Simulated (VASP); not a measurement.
# H on Au(100): which site?, part 5 of 6

Aim: adsorption energies of H on the high-symmetry sites of Au(100), at a coverage of 1/4.

VASP 6.6.1, plane waves and PAW; the level of theory is named at each step.

So far. Step 6 (Relaxing the atoms): Energy at zero smearing: -6.48247 eV. Step 7 (Relaxing the adsorbate, site ontop): The run ended after 17 ionic steps, 0.045 eV below its first step, once the forces on the free atoms met EDIFFG = -0.03.

### 8. Potential and states with the adsorbate, site ontop

Level of this step: PBEsol; plane waves and PAW (Au, H) (VASP).

A static run like the clean slab's shows how the vacuum level shifts, by charge transfer, by any dipole of the adsorbate and by the slab's own rearrangement.

The input, INCAR:

```
SYSTEM = HAu16
PREC = Normal
ENCUT = 320
EDIFF = 1E-06
NELM = 120
ISMEAR = 1
SIGMA = 0.15
LREAL = Auto
ALGO = Fast
GGA = PS
NBANDS = 109
LASPH = .TRUE.
LORBIT = 11
LWAVE = .FALSE.
LCHARG = .FALSE.
KPAR = 2
NCORE = 2
IDIPOL = 3
LDIPOL = .TRUE.
DIPOL = 0.5 0.5 0.513
LVHAR = .TRUE.
LVACPOTAV = .TRUE.
NEDOS = 1500
```

The input, POSCAR:

```
HAu16
1.0
    5.7727996902      0.0000000000      0.0000000000
    0.0000000000      5.7727996902      0.0000000000
    0.0000000000      0.0000000000     21.1229787111
Au H
16 1
Selective dynamics
Direct
    0.2500000000      0.2500000000      0.3550635600  F F F
    0.7500000000      0.2500000000      0.3550635600  F F F
    0.2500000000      0.7500000000      0.3550635600  F F F
    0.7500000000      0.7500000000      0.3550635600  F F F
    0.0000000000      0.0000000000      0.4516878500  F F F
    0.5000000000      0.0000000000      0.4516878500  F F F
    0.0000000000      0.5000000000      0.4516878500  F F F
    0.5000000000      0.5000000000      0.4516878500  F F F
    0.2479461958      0.2479461958      0.5487386619  T T T
    0.7520538042      0.2479461958      0.5487386619  T T T
    0.2479461958      0.7520538042      0.5487386619  T T T
    0.7520538042      0.7520538042      0.5487386619  T T T
    0.0000000000      0.0000000000      0.6492537935  T T T
    0.5000000000      0.0000000000      0.6443953613  T T T
    0.0000000000      0.5000000000      0.6443953613  T T T
    0.5000000000      0.5000000000      0.6422550690  T T T
    0.0000000000      0.0000000000      0.7246417755  T T T
```

The input, KPOINTS:

```
Automatic mesh
0
Gamma
4 4 1
0 0 0
```

PAW data sets: Au and H (PBE family, release 64).

Started as:

```bash
$ mpirun -np 4 vasp_std
```

What it wrote:

```text
[... set-up lines as in an earlier step ...]
 entering main loop
       N       E                     dE             d eps       ncg     rms          rms(c)
DAV:   1     0.959376785424E+03    0.95938E+03   -0.61900E+04  1332   0.953E+02
DAV:   2    -0.903984389304E+01   -0.96842E+03   -0.89437E+03  1528   0.240E+02
DAV:   3    -0.653518723559E+02   -0.56312E+02   -0.54235E+02  1480   0.541E+01
DAV:   4    -0.666529801998E+02   -0.13011E+01   -0.12949E+01  1544   0.844E+00
DAV:   5    -0.666913084012E+02   -0.38328E-01   -0.38292E-01  1547   0.140E+00    0.323E+01
RMM:   6    -0.612066998153E+02    0.54846E+01   -0.15065E+01  1358   0.123E+01    0.220E+01
RMM:   7    -0.612926208950E+02   -0.85921E-01   -0.33932E+00  1412   0.464E+00    0.896E+00
RMM:   8    -0.626019741130E+02   -0.13094E+01   -0.24370E+00  1479   0.351E+00    0.668E+00
RMM:   9    -0.611936843517E+02    0.14083E+01   -0.14265E+00  1488   0.260E+00    0.257E+00
RMM:  10    -0.608785128160E+02    0.31517E+00   -0.14038E-01  1423   0.101E+00    0.555E-01
RMM:  11    -0.608774138215E+02    0.10990E-02   -0.97572E-03  1452   0.240E-01    0.344E-01
RMM:  12    -0.608772369826E+02    0.17684E-03   -0.28753E-03  1467   0.140E-01    0.190E-01
RMM:  13    -0.608772504978E+02   -0.13515E-04   -0.72759E-04  1477   0.769E-02    0.584E-02
RMM:  14    -0.608772731132E+02   -0.22615E-04   -0.23236E-04  1518   0.369E-02    0.246E-02
RMM:  15    -0.608773432886E+02   -0.70175E-04   -0.53833E-05  1496   0.177E-02    0.138E-02
RMM:  16    -0.608774040102E+02   -0.60722E-04   -0.19916E-05  1479   0.937E-03    0.579E-03
RMM:  17    -0.608774494161E+02   -0.45406E-04   -0.57559E-06  1166   0.511E-03    0.713E-03
RMM:  18    -0.608775115681E+02   -0.62152E-04   -0.47197E-06  1093   0.384E-03    0.410E-03
RMM:  19    -0.608775656527E+02   -0.54085E-04   -0.36643E-06  1060   0.303E-03    0.202E-03
RMM:  20    -0.608775948769E+02   -0.29224E-04   -0.16229E-06   966   0.211E-03    0.990E-04
RMM:  21    -0.608776055372E+02   -0.10660E-04   -0.55423E-07   829   0.129E-03    0.373E-04
RMM:  22    -0.608776090918E+02   -0.35546E-05   -0.21901E-07   793   0.112E-03    0.300E-04
RMM:  23    -0.608776098694E+02   -0.77761E-06   -0.32648E-08   386   0.614E-04
 [... a notice as in an earlier step ...]

   1 F= -.60877610E+02 E0= -.60869231E+02  d E =-.251362E-01
```

The job ended after 82 s (4 MPI ranks of Intel Xeon Platinum 8488C (Sapphire Rapids), shared host; peak memory 0.92 GiB; 5.4 min of CPU time).

From OUTCAR (step 8):

```text
   NELECT =     177.0000    total number of electrons

 dipolmoment           0.000000      0.000000      0.007196 electrons x Angstroem

 E-fermi :   0.4202

 k-point     1 :       0.0000    0.0000    0.0000
  band No.  band energies     occupation
    ...
     86       0.1049      2.01133
     87       0.1535      2.03056
     88       0.1535      2.03056
     89       0.4314      0.87430
     90       0.4314      0.87430
     91       0.4760      0.41641
     92       0.4792      0.38837
     93       0.9188     -0.00003
     94       2.1694     -0.00000
     95       2.5115     -0.00000
    ...

  Total      -15.2529642    -15.2529642     -2.9246546      0.0000000      0.0000000      0.0000000
  in kB      -34.7165608    -34.7165608     -6.6566701      0.0000000      0.0000000      0.0000000
  external PRESSURE =     -25.3632639 kB  Pullay stress =       0.0000000 kB

 POSITION                                       TOTAL-FORCE (eV/Angst)
 -----------------------------------------------------------------------------------
      1.44320      1.44320      7.50000         0.019410      0.019410      0.116048
      4.32960      1.44320      7.50000        -0.019410      0.019410      0.116048
      1.44320      4.32960      7.50000         0.019410     -0.019410      0.116048
      4.32960      4.32960      7.50000        -0.019410     -0.019410      0.116048
      0.00000      0.00000      9.54099        -0.000000      0.000000     -0.160732
      2.88640      0.00000      9.54099        -0.000000      0.000000     -0.107292
      0.00000      2.88640      9.54099         0.000000      0.000000     -0.107292
      2.88640      2.88640      9.54099         0.000000      0.000000     -0.141616
      1.43134      1.43134     11.59100         0.006209      0.006209      0.004737
      4.34146      1.43134     11.59100        -0.006209      0.006209      0.004737
      1.43134      4.34146     11.59100         0.006209     -0.006209      0.004737
      4.34146      4.34146     11.59100        -0.006209     -0.006209      0.004737
      0.00000      0.00000     13.71417        -0.000000      0.000000      0.018555
      2.88640      0.00000     13.61155        -0.000000      0.000000      0.011784
      0.00000      2.88640     13.61155        -0.000000      0.000000      0.011784
      2.88640      2.88640     13.56634        -0.000000      0.000000     -0.002603
      0.00000      0.00000     15.30659         0.000000      0.000000     -0.005725
 -----------------------------------------------------------------------------------
    total drift:                                0.000000      0.000000     -0.005765

  FREE ENERGIE OF THE ION-ELECTRON SYSTEM (eV)
  ---------------------------------------------------
  free  energy   TOTEN  =       -60.8776098694 eV

  energy  without entropy=      -60.8524736929  energy(sigma->0) =      -60.86923114

 vacuum level on the upper side and lower side of the slab         5.627         5.587

[... 9 parts as in an earlier step ...]

[... 8 further parts left out ...]
```

This step gave:

```
electronic cycles                          : 23
energy at zero smearing                    : -60.8692 eV
Fermi energy                               : 0.4202 eV
dipole moment                              : 0, 0, 0.007196 e·Å
vacuum levels                              : 5.627, 5.587 eV
work functions of the upper and lower face : 5.207, 5.167 eV
```

The planar average of the electrostatic potential oscillates, so the rows of the table below give means over windows of 1 Å about each position, cut where the curve ends. Its maxima inside the range that stand out by 2 % of the span (Å: eV): 8.5: -1.23, 10.6: -1.22, 12.7: -1.44. Its minima: 7.5: -15.8, 9.6: -16.2, 11.6: -16.2, 13.6: -15.8.

Zero at the Fermi level. Planar average of the electrostatic potential against height; means over each step:

| height (Å) | planar average of the electrostatic potential (eV) |
| --- | --- |
| 0 | 5.19 |
| 1 | 5.17 |
| 2 | 5.17 |
| 3 | 5.17 |
| 4 | 5.16 |
| 5 | 5.10 |
| 6 | 4.04 |
| 7 | -8.40 |
| 8 | -9.16 |
| 9 | -8.88 |
| 10 | -10.1 |
| 11 | -8.19 |
| 12 | -10.8 |
| 13 | -7.52 |
| 14 | -10.4 |
| 15 | 3.24 |
| 16 | 4.95 |
| 17 | 5.19 |
| 18 | 5.21 |
| 19 | 5.21 |
| 20 | 5.21 |
| 21 | 5.21 |

Density of states in the PAW spheres, an atom over height of the layer and energy from the Fermi level.

Ten even steps from '0' (0.01 states/eV) to '9' (3.16 states/eV), each cell a mean:
```
000000
011000
000000
000000
000000
211210
676620
966940
844850
744650
955970
533670
678580
466460
354350
244360
254250
256240
033120
012010
000000
000000
```
Columns: height of the layer (Å) from 7.5 to 15.3 (not evenly spaced); rows upwards: energy from the Fermi level (eV) from -7.9 to 0.5.

Force by atom:

| atom | x (eV/Å) | y (eV/Å) | z (eV/Å) | size |
| --- | --- | --- | --- | --- |
| Au1 | 0.019 | 0.019 | 0.116 | 0.119 |
| Au2 | -0.019 | 0.019 | 0.116 | 0.119 |
| Au3 | 0.019 | -0.019 | 0.116 | 0.119 |
| Au4 | -0.019 | -0.019 | 0.116 | 0.119 |
| Au5 | 0.000 | 0.000 | -0.161 | 0.161 |
| Au6 | 0.000 | 0.000 | -0.107 | 0.107 |
| Au7 | 0.000 | 0.000 | -0.107 | 0.107 |
| Au8 | 0.000 | 0.000 | -0.142 | 0.142 |
| Au9 | 0.006 | 0.006 | 0.005 | 0.010 |
| Au10 | -0.006 | 0.006 | 0.005 | 0.010 |
| Au11 | 0.006 | -0.006 | 0.005 | 0.010 |
| Au12 | -0.006 | -0.006 | 0.005 | 0.010 |
| Au13 | 0.000 | 0.000 | 0.019 | 0.019 |
| Au14 | 0.000 | 0.000 | 0.012 | 0.012 |
| Au15 | 0.000 | 0.000 | 0.012 | 0.012 |
| Au16 | 0.000 | 0.000 | -0.003 | 0.003 |
| H17 | 0.000 | 0.000 | -0.006 | 0.006 |

The map of layer states is cut here 0.5 eV above the Fermi level, so it leaves out the states above that.

At the end the adsorbate's closest contact with the slab is H-Au at 1.59 Å, nearly straight above the slab's atom, and its lowest atom lies 1.59 Å above the highest atom of the slab.

The vacuum level lies 5.21 eV above the Fermi level at the upper face; the two faces differ by 0.04 eV, the step that the slab's dipole of 0.007 e·Å makes.

The program found no field-free point at its default tolerance, but its printed level agrees with the flat part of the planar average.

On this mesh the fine structure of the density of states is sampling noise, and high empty states may be cut by the number of bands.

### 9. Relaxing the adsorbate, site hollow

The input, INCAR:

```
SYSTEM = HAu16
PREC = Normal
ENCUT = 320
EDIFF = 1E-05
NELM = 120
ISMEAR = 1
SIGMA = 0.15
LREAL = Auto
ALGO = Fast
GGA = PS
NBANDS = 109
LASPH = .TRUE.
LORBIT = 11
LWAVE = .FALSE.
LCHARG = .FALSE.
KPAR = 2
NCORE = 2
IBRION = 2
NSW = 50
ISIF = 2
EDIFFG = -0.03
POTIM = 0.4
MAXMIX = 40
IDIPOL = 3
LDIPOL = .TRUE.
DIPOL = 0.5 0.5 0.511
```

The input, POSCAR:

```
HAu16
1.0
    5.7727996902      0.0000000000      0.0000000000
    0.0000000000      5.7727996902      0.0000000000
    0.0000000000      0.0000000000     21.1229787111
Au H
16 1
Selective dynamics
Direct
    0.2500000000      0.2500000000      0.3550635600  F F F
    0.7500000000      0.2500000000      0.3550635600  F F F
    0.2500000000      0.7500000000      0.3550635600  F F F
    0.7500000000      0.7500000000      0.3550635600  F F F
    0.0000000000      0.0000000000      0.4516878500  F F F
    0.5000000000      0.0000000000      0.4516878500  F F F
    0.0000000000      0.5000000000      0.4516878500  F F F
    0.5000000000      0.5000000000      0.4516878500  F F F
    0.2500000000      0.2500000000      0.5490116100  T T T
    0.7500000000      0.2500000000      0.5490116100  T T T
    0.2500000000      0.7500000000      0.5490116100  T T T
    0.7500000000      0.7500000000      0.5490116100  T T T
    0.0000000000      0.0000000000      0.6443859000  T T T
    0.5000000000      0.0000000000      0.6443859000  T T T
    0.0000000000      0.5000000000      0.6443859000  T T T
    0.5000000000      0.5000000000      0.6443859000  T T T
    0.2500000000      0.2500000000      0.6822593400  T T T
```

KPOINTS is that of step 8.

Started as:

```bash
$ mpirun -np 4 vasp_std
```

What it wrote:

```text
[... set-up lines as in an earlier step ...]
 entering main loop
       N       E                     dE             d eps       ncg     rms          rms(c)
DAV:   1     0.963696944815E+03    0.96370E+03   -0.61920E+04  1332   0.953E+02
DAV:   2    -0.824101240748E+01   -0.97194E+03   -0.89559E+03  1539   0.241E+02
DAV:   3    -0.648176776283E+02   -0.56577E+02   -0.54161E+02  1496   0.541E+01
DAV:   4    -0.661007896073E+02   -0.12831E+01   -0.12779E+01  1544   0.833E+00
[...]
RMM:  16    -0.607607273412E+02   -0.34504E-04   -0.96230E-06   790   0.735E-03    0.419E-03
RMM:  17    -0.607607586671E+02   -0.31326E-04   -0.47765E-06   776   0.489E-03    0.102E-03
RMM:  18    -0.607607655253E+02   -0.68583E-05   -0.10224E-06   461   0.269E-03
   1 F= -.60760766E+02 E0= -.60754804E+02  d E =-.607608E+02
[... from here on, the cycles between the ionic steps are left out ...]
   2 F= -.60797867E+02 E0= -.60792226E+02  d E =-.371011E-01
   3 F= -.60852046E+02 E0= -.60847896E+02  d E =-.912806E-01
   4 F= -.60853062E+02 E0= -.60849212E+02  d E =-.922962E-01
   5 F= -.60869216E+02 E0= -.60865192E+02  d E =-.161545E-01
   6 F= -.60879078E+02 E0= -.60874740E+02  d E =-.260164E-01
   7 F= -.60879144E+02 E0= -.60874847E+02  d E =-.260822E-01
   8 F= -.60879171E+02 E0= -.60874852E+02  d E =-.261092E-01
   9 F= -.60880484E+02 E0= -.60875934E+02  d E =-.131270E-02
  10 F= -.60881399E+02 E0= -.60876538E+02  d E =-.222826E-02
  11 F= -.60881480E+02 E0= -.60876542E+02  d E =-.230896E-02
  12 F= -.60882237E+02 E0= -.60877119E+02  d E =-.757639E-03
 trial-energy change:   -0.000758  1 .order   -0.000666   -0.001318   -0.000015
 step:   3.0202(harm=  3.0301)  dis= 0.00384  next Energy=   -60.882238 (dE=-0.758E-03)
 reached required accuracy - stopping structural energy minimisation
```

The job ended after 6.2 min (4 MPI ranks; peak memory 0.98 GiB).

OUTCAR, selected parts (step 9):

```text
  Total      -16.8449000    -16.8449000     -2.9415367      0.0000000      0.0000000      0.0000000
  in kB      -38.3398917    -38.3398917     -6.6950946      0.0000000      0.0000000      0.0000000
  external PRESSURE =     -27.7916260 kB  Pullay stress =       0.0000000 kB

 POSITION                                       TOTAL-FORCE (eV/Angst)
 -----------------------------------------------------------------------------------
      1.44320      1.44320      7.50000        -0.000000     -0.000000      0.057915
      4.32960      1.44320      7.50000        -0.000000     -0.000000      0.068100
      1.44320      4.32960      7.50000        -0.000000     -0.000000      0.068100
      4.32960      4.32960      7.50000        -0.000000     -0.000000      0.085306
      0.00000      0.00000      9.54099        -0.163223     -0.163223     -0.050635
      2.88640      0.00000      9.54099         0.163223     -0.163223     -0.050635
      0.00000      2.88640      9.54099        -0.163223      0.163223     -0.050635
      2.88640      2.88640      9.54099         0.163223      0.163223     -0.050635
      1.44320      1.44320     11.51203        -0.000000     -0.000000     -0.008420
      4.32960      1.44320     11.58935        -0.000000     -0.000000     -0.002417
      1.44320      4.32960     11.58935        -0.000000     -0.000000     -0.002417
      4.32960      4.32960     11.70936        -0.000000     -0.000000     -0.017869
      0.01888      0.01888     13.66562         0.009674      0.009674     -0.005889
      2.86752      0.01888     13.66562        -0.009674      0.009674     -0.005889
[...]
-----------------------------------------------------------------------------------
    total drift:                                0.000000      0.000000     -0.008038

  FREE ENERGIE OF THE ION-ELECTRON SYSTEM (eV)
  ---------------------------------------------------
  free  energy   TOTEN  =       -60.8822374645 eV

  energy  without entropy=      -60.8668817121  energy(sigma->0) =      -60.87711888

[... 3 parts as in an earlier step ...]

[... 1 further part left out ...]
[key lines of the parts left out:]
E-fermi :   0.4270
```

Relaxation path:

| step | energy less that of the first step (eV) | largest force (eV/Å) |
| --- | --- | --- |
| 1 | 0.0000 | 0.5395 |
| 2 | -0.0371 | 0.4238 |
| 3 | -0.0913 | 0.3512 |
| 4 | -0.0923 | 0.3521 |
| 5 | -0.1085 | 0.1834 |
| 6 | -0.1183 | 0.1191 |
| 7 | -0.1184 | 0.0897 |
| 8 | -0.1184 | 0.1047 |
| 9 | -0.1197 | 0.0604 |
| 10 | -0.1206 | 0.0467 |
| 11 | -0.1207 | 0.0602 |
| 12 | -0.1215 | 0.0222 |

The atoms that moved most (Å):

| atom | dx | dy | dz | length |
| --- | --- | --- | --- | --- |
| H17 | 0.000 | 0.000 | -0.185 | 0.185 |
| Au12 | 0.000 | 0.000 | 0.113 | 0.113 |
| Au9 | 0.000 | 0.000 | -0.085 | 0.085 |
| Au13 | 0.019 | 0.019 | 0.054 | 0.060 |
| Au15 | 0.019 | -0.019 | 0.054 | 0.060 |
| Au14 | -0.019 | 0.019 | 0.054 | 0.060 |
| Au16 | -0.019 | -0.019 | 0.054 | 0.060 |
| Au10 | 0.000 | 0.000 | -0.007 | 0.007 |

Final coordinates:

```cif
data_structure
_symmetry_space_group_name_H-M 'P 1'
_symmetry_Int_Tables_number 1
_cell_length_a 5.7728
_cell_length_b 5.7728
_cell_length_c 21.1230
_cell_angle_alpha 90.000
_cell_angle_beta 90.000
_cell_angle_gamma 90.000
_cell_volume 703.93
loop_
_atom_site_label
_atom_site_type_symbol
_atom_site_fract_x
_atom_site_fract_y
_atom_site_fract_z
_atom_site_occupancy
Au1 Au 0.25000 0.25000 0.35506 1
Au2 Au 0.75000 0.25000 0.35506 1
Au3 Au 0.25000 0.75000 0.35506 1
Au4 Au 0.75000 0.75000 0.35506 1
Au5 Au 0.00000 0.00000 0.45169 1
Au6 Au 0.50000 0.00000 0.45169 1
Au7 Au 0.00000 0.50000 0.45169 1
Au8 Au 0.50000 0.50000 0.45169 1
Au9 Au 0.25000 0.25000 0.54500 1
Au10 Au 0.75000 0.25000 0.54866 1
Au11 Au 0.25000 0.75000 0.54866 1
Au12 Au 0.75000 0.75000 0.55434 1
Au13 Au 0.00327 0.00327 0.64696 1
Au14 Au 0.49673 0.00327 0.64696 1
Au15 Au 0.00327 0.49673 0.64696 1
Au16 Au 0.49673 0.49673 0.64696 1
H17 H 0.25000 0.25000 0.67352 1
```

The run ended after 12 ionic steps, 0.121 eV below its first step, once the forces on the free atoms met EDIFFG = -0.03.

(Continued in part 6 of 6.)

[Lines on the potential files, build, host, timing and source positions are cut from VASP's logs without a mark.]

[Logs are printed without paths, hosts, clocks, repeated set-up lines and the standing remarks that a program may print on its own settings, such as how far it seeks lower states.]

[Hosts, paths, dates, database ids (printed as entryN), source tags and the programs' standing remarks are cut or masked in the printed files.]

[Runs that stopped without an error message from VASP are left out.]

[In band tables of VASP the shares of atoms and orbitals are scaled to a sum of 1 inside the atoms' spheres.]
